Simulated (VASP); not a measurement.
Given:

```
CELL_PARAMETERS angstrom
      0.00000     2.33096     2.24131
      2.33096     0.00000     2.24131
      2.33096     2.33096     0.00000
ATOMIC_POSITIONS crystal
  Nb 0.00000 0.00000 0.00000
  C  0.50000 0.50000 0.50000
```

Computed with PBE GGA, VASP's PBE PAW potentials (set 64) (plane waves; VASP). Run with 600 eV cut-off, 14×14×14 Γ-centred mesh, first-order Methfessel-Paxton smearing of 0.10 eV, potentials Nb_sv C.

Q: Give the stress tensor in GPa (positive for a compressed cell).

A: 
```
-24.60    0.00    0.00
  0.00  -24.60    0.00
  0.00    0.00   -8.43
```
The pressure is its mean diagonal, -19.21 GPa.

The compound is NbC in the rock salt structure. This cell was strained or had an atom moved on purpose. The electron count is odd and the run is not spin-polarised, which forces a metal.
